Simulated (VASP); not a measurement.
VASP 6.6.1 run: SnI$_{2}$

INCAR

```
GGA = CA
NBANDS = 21
PREC = Accurate
ISPIN = 2
NSW = 0
NELECT = 29
LWAVE = .FALSE.
NELM = 68
ISYM = 3
EDIFF = 1E-7
LCHARG = .FALSE.
IBRION = -1
ENCUT = 520
ISMEAR = 0
LASPH = .TRUE.
LREAL = .FALSE.
ISIF = 2
MAGMOM = 2 2 -2
SIGMA = 0.01
```

KPOINTS

```
KPOINTS created by Atomic Simulation Environment
0
Gamma
6 6 6
0 0 0
```

POSCAR

```
Sn I
 1.0000000000000000
    -0.0000000000000000    3.9144020073638610    3.9144020073638610
     3.9144020073638610   -0.0000000000000000    3.9144020073638610
     3.9144020073638610    3.9144020073638610   -0.0000000000000000
 Sn  I
   1   2
Cartesian
 -0.0000000000000000  0.0000000000000000  0.0000000000000000
  1.9572010036819305  1.9572010036819305  1.9572010036819305
  5.8716030110457913  5.8716030110457913  5.8716030110457913
```

The recommended LDA PAW datasets give the neutral cell 28 valence electrons.

Command

```
mpirun -np 1 vasp_std
```

OSZICAR

```
N       E                     dE             d eps       ncg     rms          rms(c)
DAV:   1     0.225366265393E+03    0.22537E+03   -0.12280E+04  1354   0.135E+03
DAV:   2     0.242476006979E+02   -0.20112E+03   -0.19260E+03  1438   0.345E+02
DAV:   3    -0.210171989983E+01   -0.26349E+02   -0.25358E+02  1656   0.112E+02
DAV:   4    -0.330903516912E+01   -0.12073E+01   -0.12042E+01  1591   0.253E+01
DAV:   5    -0.335462977483E+01   -0.45595E-01   -0.45593E-01  1883   0.528E+00
```

Standard output (part)

```
POSCAR found type information on POSCAR SnI
 POSCAR found :  2 types and       3 ions
 LDA part: xc-table for (Slater(with rela. corr.)+CA(PZ))
 , standard interpolation
 POSCAR, INCAR and KPOINTS ok, starting setup
 WAVECAR not read
 entering main loop
|                     _     ____    _    _    _____     _                     |
|                    | |   | |_) | | |  | | | |  __    | |                    |
|                    |_|   |  _ <  | |  | | | | |_ |   |_|                    |
|                     _    | |_) | | |__| | | |__| |    _                     |
|     internal error in CHECK_FULL_KPOINTS: KPOINTS_FULL not properly         |
|     initialised                                                             |
|     If you are not a developer, you should not encounter this problem.      |
|     Please submit a bug report.                                             |
```

VASP stopped with an error.

The cell is charged and sits in a uniform background.

The run took about 25 s on one core of a shared host (Intel Xeon Platinum 8488C) and held 0.22 GiB at most.
